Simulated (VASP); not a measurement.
# Mn5Ge3 with r2SCAN + rVV10: from relaxation to properties, part 7 of 11

How well does r2SCAN + rVV10 reproduce what experiment finds for Mn5Ge3? The cell is relaxed first, and properties follow on it. The start is a computed cell from the Materials Project.

VASP 6.6.1; r2SCAN with rVV10, spin-polarised from a ferromagnetic start; plane waves and PAW (Mn_pv, Ge_d).

Still holding for the runs below: The magnetic state follows from one typed start and may not be the lowest.

So far, moment of the cell, from the last line of the log (μB): step 2 (full relaxation (r2SCAN + rVV10)) 30.4; step 5 (band structure (r2SCAN + rVV10)) 30.4.

## 6. Density of states (r2SCAN + rVV10) (continued)

The density of states has structure finer than the step of the table below, so its rows give means over 0.5 eV, whole bins alone (the curve runs from -12.0 to 1.27 eV). Peaks (eV: height): total up -3.91: 20.0, -3.51: 19.5, -2.97: 18.1, -2.10: 20.6; total down -0.38: 7.91, 0.33: 8.01, 0.88: 11.3, 1.19: 9.90; Mn d up -3.51: 14.1, -2.97: 15.5, -2.10: 18.6, -1.63: 14.4; Mn d down -0.38: 5.73, 0.33: 5.87, 0.88: 8.79, 1.19: 8.08; Ge p up -5.87: 1.18, -4.61: 1.10, -4.30: 1.40, -3.91: 1.36.

States under -12.0 eV and over 1.3 eV are left out. Table of density of states by energy, zero at the Fermi level; means over each step; 7 of 12 lines; values in states/eV/cell:

```csv
energy (eV),total up,total down,Mn d up,Mn d down,Ge p up,Ge p down,Mn p up
-11.5,1.10,1.56,0.0197,0.0240,0.0227,0.0339,0.0383
-11.0,2.02,1.73,0.0702,0.0442,0.0385,0.0301,0.0930
-10.5,1.39,1.20,0.0750,0.0383,0.0280,0.0328,0.0700
-10.0,1.48,1.61,0.109,0.0811,0.0382,0.0371,0.0704
-9.5,2.27,2.27,0.254,0.147,0.0530,0.0594,0.0892
-9.0,1.78,1.25,0.214,0.0822,0.0419,0.0270,0.0750
-8.5,0.512,0.226,0.0661,0.0143,0.00848,0.00309,0.0248
-8.0,7.5e-5,0,0,0,0,0,0
-7.5,0.00294,5.8e-4,3.1e-4,2.0e-5,6.1e-4,1.4e-4,6.5e-5
-7.0,0.565,0.157,0.0824,0.00893,0.116,0.0381,0.0190
-6.5,3.13,1.72,0.577,0.119,0.649,0.427,0.115
-6.0,3.88,2.56,1.06,0.216,0.772,0.680,0.133
-5.5,2.16,3.03,0.742,0.334,0.397,0.780,0.0860
-5.0,4.65,1.60,2.05,0.201,0.787,0.428,0.182
-4.5,7.73,2.56,4.14,0.357,1.17,0.688,0.323
-4.0,13.5,3.32,9.06,0.484,1.01,0.942,0.405
-3.5,13.6,4.27,10.1,0.867,0.542,1.21,0.396
-3.0,13.8,4.75,11.6,1.29,0.225,1.32,0.198
-2.5,12.5,3.64,11.1,1.16,0.127,0.815,0.110
-2.0,15.8,5.16,14.3,2.00,0.174,0.908,0.149
-1.5,11.5,4.63,10.3,2.30,0.229,0.564,0.148
-1.0,5.15,6.12,4.06,3.82,0.267,0.284,0.149
-0.5,3.05,6.41,2.08,4.51,0.264,0.131,0.146
0.0,2.81,3.50,1.74,2.51,0.295,0.0820,0.154
0.5,2.41,5.62,1.40,4.19,0.288,0.107,0.134
1.0,3.24,8.27,1.64,6.56,0.432,0.147,0.143
```

The finer mesh and the other smearing move the Fermi level by -0.01 eV from the 3×3×4 run, a small shift, which tests the Fermi level alone. Of the states within 0.3 eV of the Fermi level, the largest shares in the PAW spheres are Mn d 68 % and Ge p 6 %. The rest lies in smaller channels or between the spheres.

## 7. Electric field gradients (r2SCAN + rVV10)

Field gradients probe how far the charge around each nucleus departs from cubic symmetry; LASPH keeps the non-spherical terms inside the spheres.

The input, INCAR:

```
SYSTEM = Mn5Ge3
PREC = Accurate
ENCUT = 410
EDIFF = 1E-07
NELM = 100
ISMEAR = 1
SIGMA = 0.2
LREAL = .FALSE.
ALGO = Normal
METAGGA = R2SCAN
LUSE_VDW = .TRUE.
IVDW_NL = 2
BPARAM = 11.95
CPARAM = 0.0093
LASPH = .TRUE.
NBANDS = 158
ISPIN = 2
MAGMOM = 3.491 3.491 3.491 3.491 2.748 3.491 2.748 3.491 2.748 2.748 -0.225 -0.225 -0.225 -0.225 -0.225 -0.225
LMAXMIX = 4
LORBIT = 11
LWAVE = .FALSE.
LCHARG = .FALSE.
KPAR = 4
NCORE = 2
LEFG = .TRUE.
```

The input, POSCAR:

```
Mn5Ge3
1.0
    7.1499861161      0.0000000000      0.0000000000
   -3.5749930580      6.1920696132      0.0000000000
    0.0000000000      0.0000000000      4.9646841943
Mn Ge
10 6
Direct
    0.2417158523      0.2417158523      0.7500000000
    0.0000000000      0.7582841377      0.7500000000
    0.7582841377      0.0000000000      0.7500000000
    0.2417158523      0.0000000000      0.2500000000
    0.3333333300      0.6666666700      0.0000000000
    0.7582841377      0.7582841377      0.2500000000
    0.6666666700      0.3333333300      0.0000000000
    0.0000000000      0.2417158523      0.2500000000
    0.3333333300      0.6666666700      0.5000000000
    0.6666666700      0.3333333300      0.5000000000
    0.6052136871      0.0000000000      0.2500000000
    0.6052136871      0.6052136871      0.7500000000
    0.0000000000      0.6052136871      0.2500000000
    0.0000000000      0.3947863129      0.7500000000
    0.3947863129      0.3947863129      0.2500000000
    0.3947863129      0.0000000000      0.7500000000
```

The input, KPOINTS:

```
Automatic mesh
0
Gamma
3 3 4
0 0 0
```

PAW data sets: Mn_pv and Ge_d (PBE family, release 64).

Started as:

```bash
$ mpirun -np 8 vasp_std
```

The program printed:

```text
[... set-up lines as in an earlier step ...]
 entering main loop
       N       E                     dE             d eps       ncg     rms          rms(c)
Total rVV10 correction in eV:      5.5447490   219.4640394
Total rVV10 correction in eV:      5.5447490   219.4640394
Total rVV10 correction in eV:      5.5447490   219.4640394
Total rVV10 correction in eV:      5.5447490   219.4640394
DAV:   1     0.279177678063E+04    0.27918E+04   -0.77926E+04  6958   0.297E+03
DAV:   2     0.312912320868E+03   -0.24789E+04   -0.23248E+04  5688   0.794E+02
DAV:   3    -0.221999370485E+03   -0.53491E+03   -0.48387E+03  5688   0.249E+02
DAV:   4    -0.268786867115E+03   -0.46787E+02   -0.45504E+02  6070   0.801E+01
DAV:   5    -0.270169353638E+03   -0.13825E+01   -0.13789E+01  6176   0.163E+01    0.418E+01
Total rVV10 correction in eV:      5.2880932   219.4640400
Total rVV10 correction in eV:      5.2880932   219.4640400
Total rVV10 correction in eV:      5.2880932   219.4640400
Total rVV10 correction in eV:      5.2880932   219.4640400
DAV:   6    -0.235400333334E+03    0.34769E+02   -0.10542E+02  6036   0.530E+01    0.440E+01
Total rVV10 correction in eV:      5.3432756   219.4640385
Total rVV10 correction in eV:      5.3432756   219.4640385
Total rVV10 correction in eV:      5.3432756   219.4640385
Total rVV10 correction in eV:      5.3432756   219.4640385
DAV:   7    -0.235325626562E+03    0.74707E-01   -0.34638E+01  6092   0.381E+01    0.346E+01
Total rVV10 correction in eV:      5.3599033   219.4640371
Total rVV10 correction in eV:      5.3599033   219.4640371
Total rVV10 correction in eV:      5.3599033   219.4640371
Total rVV10 correction in eV:      5.3599033   219.4640371
DAV:   8    -0.228451134362E+03    0.68745E+01   -0.13227E+01  5996   0.229E+01    0.121E+01
Total rVV10 correction in eV:      5.3472823   219.4640391
Total rVV10 correction in eV:      5.3472823   219.4640391
Total rVV10 correction in eV:      5.3472823   219.4640391
Total rVV10 correction in eV:      5.3472823   219.4640391
DAV:   9    -0.229123997909E+03   -0.67286E+00   -0.23976E+00  6002   0.601E+00    0.626E+00
Total rVV10 correction in eV:      5.3251139   219.4640389
Total rVV10 correction in eV:      5.3251139   219.4640389
Total rVV10 correction in eV:      5.3251139   219.4640389
Total rVV10 correction in eV:      5.3251139   219.4640389
DAV:  10    -0.229086302243E+03    0.37696E-01   -0.60803E-01  6338   0.306E+00    0.350E+00
Total rVV10 correction in eV:      5.3244104   219.4640388
Total rVV10 correction in eV:      5.3244104   219.4640388
Total rVV10 correction in eV:      5.3244104   219.4640388
Total rVV10 correction in eV:      5.3244104   219.4640388
DAV:  11    -0.229185705556E+03   -0.99403E-01   -0.89910E-02  5928   0.118E+00    0.197E+00
Total rVV10 correction in eV:      5.3235907   219.4640389
Total rVV10 correction in eV:      5.3235907   219.4640389
Total rVV10 correction in eV:      5.3235907   219.4640389
Total rVV10 correction in eV:      5.3235907   219.4640389
DAV:  12    -0.229211231240E+03   -0.25526E-01   -0.27587E-02  6002   0.807E-01    0.676E-01
Total rVV10 correction in eV:      5.3231632   219.4640389
Total rVV10 correction in eV:      5.3231632   219.4640389
Total rVV10 correction in eV:      5.3231632   219.4640389
Total rVV10 correction in eV:      5.3231632   219.4640389
DAV:  13    -0.229213701209E+03   -0.24700E-02   -0.10245E-02  5978   0.297E-01    0.256E-01
Total rVV10 correction in eV:      5.3232031   219.4640389
Total rVV10 correction in eV:      5.3232031   219.4640389
Total rVV10 correction in eV:      5.3232031   219.4640389
Total rVV10 correction in eV:      5.3232031   219.4640389
DAV:  14    -0.229213879508E+03   -0.17830E-03   -0.15392E-03  6098   0.133E-01    0.106E-01
Total rVV10 correction in eV:      5.3236777   219.4640388
Total rVV10 correction in eV:      5.3236777   219.4640388
Total rVV10 correction in eV:      5.3236777   219.4640388
Total rVV10 correction in eV:      5.3236777   219.4640388
DAV:  15    -0.229213891985E+03   -0.12478E-04   -0.20027E-04  6486   0.633E-02    0.500E-02
Total rVV10 correction in eV:      5.3239044   219.4640389
Total rVV10 correction in eV:      5.3239044   219.4640389
Total rVV10 correction in eV:      5.3239044   219.4640389
Total rVV10 correction in eV:      5.3239044   219.4640389
DAV:  16    -0.229213953150E+03   -0.61165E-04   -0.62008E-05  6074   0.292E-02    0.231E-02
Total rVV10 correction in eV:      5.3239475   219.4640389
Total rVV10 correction in eV:      5.3239475   219.4640389
Total rVV10 correction in eV:      5.3239475   219.4640389
Total rVV10 correction in eV:      5.3239475   219.4640389
DAV:  17    -0.229213938513E+03    0.14637E-04   -0.52468E-06  6224   0.122E-02    0.127E-02
Total rVV10 correction in eV:      5.3239551   219.4640389
Total rVV10 correction in eV:      5.3239551   219.4640389
Total rVV10 correction in eV:      5.3239551   219.4640389
Total rVV10 correction in eV:      5.3239551   219.4640389
DAV:  18    -0.229213932682E+03    0.58314E-05   -0.25841E-06  5630   0.594E-03    0.593E-03
Total rVV10 correction in eV:      5.3239701   219.4640389
Total rVV10 correction in eV:      5.3239701   219.4640389
Total rVV10 correction in eV:      5.3239701   219.4640389
Total rVV10 correction in eV:      5.3239701   219.4640389
DAV:  19    -0.229213923641E+03    0.90409E-05   -0.53424E-07  4962   0.301E-03    0.186E-03
Total rVV10 correction in eV:      5.3239723   219.4640389
Total rVV10 correction in eV:      5.3239723   219.4640389
Total rVV10 correction in eV:      5.3239723   219.4640389
Total rVV10 correction in eV:      5.3239723   219.4640389
DAV:  20    -0.229213920748E+03    0.28927E-05   -0.15386E-07  4292   0.146E-03    0.779E-04
Total rVV10 correction in eV:      5.3239724   219.4640389
Total rVV10 correction in eV:      5.3239724   219.4640389
Total rVV10 correction in eV:      5.3239724   219.4640389
Total rVV10 correction in eV:      5.3239724   219.4640389
DAV:  21    -0.229213921355E+03   -0.60671E-06   -0.17013E-08  3042   0.613E-04    0.421E-04
Total rVV10 correction in eV:      5.3239719   219.4640389
Total rVV10 correction in eV:      5.3239719   219.4640389
Total rVV10 correction in eV:      5.3239719   219.4640389
Total rVV10 correction in eV:      5.3239719   219.4640389
DAV:  22    -0.229213921447E+03   -0.92165E-07   -0.57987E-09  3030   0.307E-04
Total rVV10 correction in eV:      5.3239716   219.4640389
Total rVV10 correction in eV:      5.3239716   219.4640389
Total rVV10 correction in eV:      5.3239716   219.4640389
Total rVV10 correction in eV:      5.3239716   219.4640389
Total rVV10 correction in eV:      5.3239715   219.4640389
Total rVV10 correction in eV:      5.3239715   219.4640389
[...]
0.0000000     0.0000001    -0.0000000    40.1059689     0.0000000     0.0000001
     0.0000442     0.0000001    -0.0000000    40.1056781     0.0000000     0.0000001
     0.0000608     0.0000001    -0.0000000    40.1055158     0.0000000     0.0000001
     0.0000838     0.0000001    -0.0000000    40.1052537     0.0000000     0.0000001
     0.0001154     0.0000001    -0.0000000    40.1048332     0.0000000     0.0000001

ion   8
     0.0000000     0.8640574     0.0000000    -0.7373706    -0.0000000     0.4988638
     0.0000442     0.8640574     0.0000000    -0.7373706    -0.0000000     0.4988638
     0.0000608     0.8640574     0.0000000    -0.7373706    -0.0000000     0.4988638
     0.0000838     0.8640574     0.0000000    -0.7373706    -0.0000000     0.4988638
     0.0001154     0.8640574     0.0000000    -0.7373706    -0.0000000     0.4988638

     0.0000000    13.6884515     0.0000000   -13.7008327    -0.0000000     7.9030312
     0.0000442    13.6882572     0.0000000   -13.7006492    -0.0000000     7.9029190
     0.0000608    13.6881435     0.0000000   -13.7005426    -0.0000000     7.9028533
     0.0000838    13.6879565     0.0000000   -13.7003677    -0.0000000     7.9027454
     0.0001154    13.6876507     0.0000000   -13.7000825    -0.0000000     7.9025689

ion   9
     0.0000000     0.0000000     0.0000000     4.1688730    -0.0000000     0.0000000
     0.0000442     0.0000000     0.0000000     4.1688730    -0.0000000     0.0000000
     0.0000608     0.0000000     0.0000000     4.1688730    -0.0000000     0.0000000
     0.0000838     0.0000000     0.0000000     4.1688729    -0.0000000     0.0000000
     0.0001154     0.0000000     0.0000000     4.1688728    -0.0000000     0.0000000

     0.0000000     0.0000001     0.0000000    40.1059689    -0.0000000     0.0000001
     0.0000442     0.0000001     0.0000000    40.1056781    -0.0000000     0.0000001
     0.0000608     0.0000001     0.0000000    40.1055158    -0.0000000     0.0000001
     0.0000838     0.0000001     0.0000000    40.1052537    -0.0000000     0.0000001
     0.0001154     0.0000001     0.0000000    40.1048332    -0.0000000     0.0000001

ion  10
     0.0000000     0.0000000     0.0000000     4.1688730    -0.0000000     0.0000000
     0.0000442     0.0000000     0.0000000     4.1688730    -0.0000000     0.0000000
     0.0000608     0.0000000     0.0000000     4.1688730    -0.0000000     0.0000000
     0.0000838     0.0000000     0.0000000     4.1688729    -0.0000000     0.0000000
     0.0001154     0.0000000     0.0000000     4.1688728    -0.0000000     0.0000000

     0.0000000     0.0000001     0.0000000    40.1059689    -0.0000000     0.0000001
     0.0000442     0.0000001     0.0000000    40.1056781    -0.0000000     0.0000001
     0.0000608     0.0000001     0.0000000    40.1055158    -0.0000000     0.0000001
     0.0000838     0.0000001     0.0000000    40.1052537    -0.0000000     0.0000001
     0.0001154     0.0000001     0.0000000    40.1048332    -0.0000000     0.0000001

ion  11
     0.0000000     0.0000000    -0.0000000    -0.1207621     0.0000000    -0.0616084
     0.0000487     0.0000000    -0.0000000    -0.1207622     0.0000000    -0.0616084
     0.0000636     0.0000000    -0.0000000    -0.1207622     0.0000000    -0.0616084
     0.0000831     0.0000000    -0.0000000    -0.1207622     0.0000000    -0.0616084
     0.0001085     0.0000000    -0.0000000    -0.1207623     0.0000000    -0.0616085

     0.0000000     0.0000000     0.0000000   -66.0891569     0.0000000   -25.8252327
     0.0000487     0.0000000     0.0000000   -66.0866810     0.0000000   -25.8243022
     0.0000636     0.0000000     0.0000000   -66.0855217     0.0000000   -25.8238661
     0.0000831     0.0000000     0.0000000   -66.0837737     0.0000000   -25.8232081
     0.0001085     0.0000000     0.0000000   -66.0811523     0.0000000   -25.8222210

ion  12
     0.0000000    -0.0533544    -0.0000000    -0.1207621     0.0000000     0.0308042
     0.0000487    -0.0533544    -0.0000000    -0.1207622     0.0000000     0.0308042
     0.0000636    -0.0533545    -0.0000000    -0.1207622     0.0000000     0.0308042
     0.0000831    -0.0533545    -0.0000000    -0.1207622     0.0000000     0.0308042
     0.0001085    -0.0533545    -0.0000000    -0.1207623     0.0000000     0.0308042

     0.0000000   -22.3653075    -0.0000000   -66.0891569     0.0000000    12.9126164
     0.0000487   -22.3645018    -0.0000000   -66.0866810     0.0000000    12.9121512
     0.0000636   -22.3641240    -0.0000000   -66.0855217     0.0000000    12.9119331
     0.0000831   -22.3635542    -0.0000000   -66.0837737     0.0000000    12.9116041
     0.0001085   -22.3626994    -0.0000000   -66.0811523     0.0000000    12.9111106

ion  13
     0.0000000     0.0533544     0.0000000    -0.1207621    -0.0000000     0.0308042
     0.0000487     0.0533545     0.0000000    -0.1207622    -0.0000000     0.0308042
     0.0000636     0.0533545     0.0000000    -0.1207622    -0.0000000     0.0308042
     0.0000831     0.0533545     0.0000000    -0.1207622    -0.0000000     0.0308042
     0.0001085     0.0533545     0.0000000    -0.1207623    -0.0000000     0.0308042

     0.0000000    22.3653076     0.0000000   -66.0891569    -0.0000000    12.9126164
     0.0000487    22.3645019     0.0000000   -66.0866810    -0.0000000    12.9121512
     0.0000636    22.3641241     0.0000000   -66.0855217    -0.0000000    12.9119331
     0.0000831    22.3635543     0.0000000   -66.0837737    -0.0000000    12.9116041
     0.0001085    22.3626995     0.0000000   -66.0811523    -0.0000000    12.9111106

ion  14
     0.0000000     0.0533544     0.0000000    -0.1207621    -0.0000000     0.0308042
     0.0000487     0.0533545     0.0000000    -0.1207622    -0.0000000     0.0308042
     0.0000636     0.0533545     0.0000000    -0.1207622    -0.0000000     0.0308042
     0.0000831     0.0533545     0.0000000    -0.1207622    -0.0000000     0.0308042
     0.0001085     0.0533545     0.0000000    -0.1207623    -0.0000000     0.0308042

     0.0000000    22.3653076    -0.0000000   -66.0891569    -0.0000000    12.9126164
     0.0000487    22.3645019    -0.0000000   -66.0866810    -0.0000000    12.9121512
     0.0000636    22.3641241    -0.0000000   -66.0855217    -0.0000000    12.9119331
     0.0000831    22.3635543    -0.0000000   -66.0837737    -0.0000000    12.9116041
     0.0001085    22.3626995    -0.0000000   -66.0811523    -0.0000000    12.9111106

ion  15
     0.0000000    -0.0533544    -0.0000000    -0.1207621     0.0000000     0.0308042
     0.0000487    -0.0533544    -0.0000000    -0.1207622     0.0000000     0.0308042
     0.0000636    -0.0533545    -0.0000000    -0.1207622     0.0000000     0.0308042
     0.0000831    -0.0533545    -0.0000000    -0.1207622     0.0000000     0.0308042
     0.0001085    -0.0533545    -0.0000000    -0.1207623     0.0000000     0.0308042

     0.0000000   -22.3653075    -0.0000000   -66.0891569    -0.0000000    12.9126164
     0.0000487   -22.3645018    -0.0000000   -66.0866810    -0.0000000    12.9121512
     0.0000636   -22.3641240    -0.0000000   -66.0855217    -0.0000000    12.9119331
     0.0000831   -22.3635542    -0.0000000   -66.0837737    -0.0000000    12.9116041
     0.0001085   -22.3626994    -0.0000000   -66.0811523    -0.0000000    12.9111106

ion  16
     0.0000000     0.0000000     0.0000000    -0.1207621     0.0000000    -0.0616084
     0.0000487     0.0000000     0.0000000    -0.1207622     0.0000000    -0.0616084
     0.0000636     0.0000000     0.0000000    -0.1207622     0.0000000    -0.0616084
     0.0000831     0.0000000     0.0000000    -0.1207622     0.0000000    -0.0616084
     0.0001085     0.0000000     0.0000000    -0.1207623     0.0000000    -0.0616085

     0.0000000     0.0000000     0.0000000   -66.0891569     0.0000000   -25.8252327
     0.0000487     0.0000000     0.0000000   -66.0866810     0.0000000   -25.8243022
     0.0000636     0.0000000     0.0000000   -66.0855217     0.0000000   -25.8238661
     0.0000831     0.0000000     0.0000000   -66.0837737     0.0000000   -25.8232081
     0.0001085     0.0000000     0.0000000   -66.0811523     0.0000000   -25.8222210

   1 F= -.22921392E+03 E0= -.22921069E+03  d E =-.970259E-02  mag=    30.4315
```

The job ended after 3.4 min (8 MPI ranks of Intel Xeon 6975P-C (Granite Rapids), shared host; peak memory 4 GiB; 27 min of CPU time).

[end of part 7 of 11]

[Lines on the potential files, build, host, timing and source positions are cut from VASP's logs without a mark.]

[Logs are printed without paths, hosts, clocks, repeated set-up lines and the standing remarks that a program may print on its own settings, such as how far it seeks lower states.]

[Hosts, paths, dates, database ids (printed as entryN), source tags and the programs' standing remarks are cut or masked in the printed files.]

[A measured line is paired with the nearest computed mode of its activity, which favours agreement.]

[In band tables of VASP the shares of atoms and orbitals are scaled to a sum of 1 inside the atoms' spheres.]
